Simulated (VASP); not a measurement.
Level of theory: PBEsol GGA, VASP's PBE PAW potentials (set 64) (plane waves; VASP).

Input for VASP

POSCAR:
```
CdI2
4.2162740
  0.4999999341  -0.8660253568   0.0000000000
  0.4999999341   0.8660253568   0.0000000000
  0.0000000000   0.0000000000   1.6281679079
Cd I
1 2
direct
  0.0000000000   0.0000000000   0.0000000000
  0.3333330000   0.6666670000   0.2489047810
  0.6666670000   0.3333330000   0.7510952190
```

INCAR:
```
LASPH=T
PREC=Accurate
SYSTEM=CdI2
LMAXMIX=4
ALGO=Normal   ! blocked Davidson
EDIFF=1E-7
ENCUT=400
ISMEAR=-5   ! tetrahedra, Bloechl
LCHARG=T
LREAL=F
NELM=100   ! most electronic steps
ISIF=2
LWAVE=F
LORBIT=11   ! lm-projected
GGA=PS   ! PBEsol
NEDOS=601   ! DOS grid
```

### KPOINTS
```
Automatic mesh
0
Gamma
8 8 5
0 0 0
```

POTCAR, in this order: Cd I (PBE.64 set). Program: vasp_std.

What VASP printed:

File OUTCAR:
```
 ion  position               nearest neighbor table
   1  0.000  0.000  0.000-   2 2.97   3 2.97   3 2.97   2 2.97   3 2.97   2 2.97
   2  0.333  0.667  0.249-   1 2.97   1 2.97   1 2.97
   3  0.667  0.333  0.751-   1 2.97   1 2.97   1 2.97
  LATTYP: Found a hexagonal cell.
 ALAT       =     4.2162736897
 C/A-ratio  =     1.6281680278
 Subroutine PRICEL returns:
 Original cell was already a primitive cell.
 Subroutine GETGRP returns: Found 12 space group operations
The static configuration has the point symmetry D_3d.
The dynamic configuration has the point symmetry D_3d.
 Subroutine INISYM returns: Found 12 space group operations
 Subroutine IBZKPT returns following result:
 Found     40 irreducible k-points:

 Following reciprocal coordinates:
            Coordinates               Weight
  0.000000  0.000000  0.000000      1.000000
  0.125000  0.000000  0.000000      6.000000
  0.250000  0.000000  0.000000      6.000000
  0.375000  0.000000  0.000000      6.000000
  0.500000  0.000000  0.000000      3.000000
  0.125000  0.125000  0.000000      6.000000
  0.250000  0.125000  0.000000     12.000000
  0.375000  0.125000  0.000000     12.000000
  0.250000  0.250000  0.000000      6.000000
  0.375000  0.250000  0.000000      6.000000
  0.000000  0.000000  0.200000      2.000000
  0.125000  0.000000  0.200000      6.000000
  0.000000  0.125000  0.200000      6.000000
  0.250000  0.000000  0.200000      6.000000
  0.000000  0.250000  0.200000      6.000000
  0.375000  0.000000  0.200000      6.000000
  0.000000  0.375000  0.200000      6.000000
  0.500000  0.000000  0.200000      6.000000
  0.125000  0.125000  0.200000     12.000000
  0.250000  0.125000  0.200000     12.000000
 -0.125000  0.375000  0.200000     12.000000
  0.375000  0.125000  0.200000     12.000000
...
```

File OSZICAR:
```
       N       E                     dE             d eps       ncg     rms          rms(c)
DAV:   1     0.141987268362E+03    0.14199E+03   -0.10109E+04  1376   0.106E+03
DAV:   2     0.745488527673E+00   -0.14124E+03   -0.13901E+03  1687   0.258E+02
DAV:   3    -0.659823490414E+01   -0.73437E+01   -0.73348E+01  1642   0.614E+01
DAV:   4    -0.670376445388E+01   -0.10553E+00   -0.10552E+00  2071   0.653E+00
DAV:   5    -0.670415281510E+01   -0.38836E-03   -0.38836E-03  1751   0.392E-01    0.701E+00
DAV:   6    -0.640056435413E+01    0.30359E+00   -0.72941E-01  1474   0.987E+00    0.570E+00
DAV:   7    -0.637618073729E+01    0.24384E-01   -0.22278E-01  1591   0.322E+00    0.220E+00
DAV:   8    -0.637448162184E+01    0.16991E-02   -0.30759E-02  1522   0.216E+00    0.396E-01
DAV:   9    -0.637423786558E+01    0.24376E-03   -0.27212E-03  1733   0.626E-01    0.137E-01
DAV:  10    -0.637423445645E+01    0.34091E-05   -0.27169E-04  1569   0.169E-01    0.381E-02
DAV:  11    -0.637423884560E+01   -0.43892E-05   -0.15829E-05  1724   0.357E-02    0.161E-02
DAV:  12    -0.637423923908E+01   -0.39348E-06   -0.14632E-06  1747   0.974E-03    0.889E-03
DAV:  13    -0.637423911515E+01    0.12393E-06   -0.71696E-07  1690   0.809E-03    0.945E-04
DAV:  14    -0.637423907914E+01    0.36011E-07   -0.38614E-08   833   0.224E-03
   1 F= -.63742391E+01 E0= -.63742391E+01  d E =0.000000E+00
```

File OUTCAR:
```
------------------------ aborting loop because EDIFF is reached ----------------------------------------
  FORCE on cell =-STRESS in cart. coord.  units (eV):
  Direction    XX          YY          ZZ          XY          YZ          ZX
  --------------------------------------------------------------------------------------
  Total        0.0059632      0.0059632     -0.0007226      0.0000000      0.0000000      0.0000000
  in kB        0.0904004      0.0904004     -0.0109550      0.0000000      0.0000000      0.0000000
  external PRESSURE =       0.0566153 kB  Pullay stress =       0.0000000 kB
  volume of cell :      105.69
      direct lattice vectors                 reciprocal lattice vectors
     2.108136722 -3.651400195  0.000000000     0.237176268 -0.136933771  0.000000000
     2.108136722  3.651400195  0.000000000     0.237176268  0.136933771  0.000000000
     0.000000000  0.000000000  6.864802018     0.000000000  0.000000000  0.145670625
  FREE ENERGIE OF THE ION-ELECTRON SYSTEM (eV)
  ---------------------------------------------------
  free  energy   TOTEN  =        -6.3742390791 eV

  energy  without entropy=       -6.3742390791  energy(sigma->0) =       -6.37423908

 total charge

# of ion       s       p       d       tot
------------------------------------------
    1        0.392   0.253   9.568  10.213
    2        1.514   2.756   0.016   4.286
    3        1.514   2.756   0.016   4.286
--------------------------------------------------
tot          3.419   5.766   9.599  18.784
```
(Selected blocks of OUTCAR.)

### OUTCAR
```
 val. band max:        2.0539077172   @ k =   0.1250   0.0000   0.2000

 cond. band min:       4.3333430088   @ k =   0.5000   0.0000   0.4000


 Fermi energy:         2.0623433295

 k-point     1 :       0.0000    0.0000    0.0000
  band No.  band energies     occupation
      1     -10.2052      2.00000
      2      -9.4717      2.00000
      3      -5.5536      2.00000
      4      -5.5536      2.00000
      5      -5.4342      2.00000
      6      -5.3398      2.00000
      7      -5.3398      2.00000
      8      -1.8400      2.00000
      9       1.7209      2.00000
     10       1.7209      2.00000
     11       1.8590      2.00000
     12       1.8892      2.00000
     13       1.8892      2.00000
     14       4.4489      0.00000
     15       6.3615      0.00000
     16       8.3055      0.00000
     17       8.3055      0.00000

 k-point     2 :       0.1250    0.0000    0.0000
  band No.  band energies     occupation
      1     -10.1244      2.00000
      2      -9.4588      2.00000
      3      -5.5408      2.00000
      4      -5.5154      2.00000
      5      -5.4159      2.00000
      6      -5.3441      2.00000
      7      -5.3375      2.00000
      8      -1.7645      2.00000
      9       0.8997      2.00000
     10       1.4053      2.00000
     11       1.4234      2.00000
     12       1.9110      2.00000
     13       1.9982      2.00000
     14       5.0671      0.00000
     15       6.9248      0.00000
     16       7.7404      0.00000
     17       8.5151      0.00000

 k-point     3 :       0.2500    0.0000    0.0000
  band No.  band energies     occupation
      1      -9.9122      2.00000
      2      -9.4319      2.00000
      3      -5.5195      2.00000
      4      -5.4443      2.00000
      5      -5.3630      2.00000
      6      -5.3361      2.00000
      7      -5.3216      2.00000
      8      -1.6204      2.00000
      9      -0.1860      2.00000
     10       0.5304      2.00000
     11       0.9495      2.00000
...
```

Without a dispersion term in the relaxation, distances and binding between the weakly bound layers, chains or molecules are unreliable, and so is what depends on them. Unless said otherwise, spin-orbit coupling is left out, though it shifts the bands of the heavy elements here.

The compound is CdI2 in the 1T layered structure. It was relaxed first.
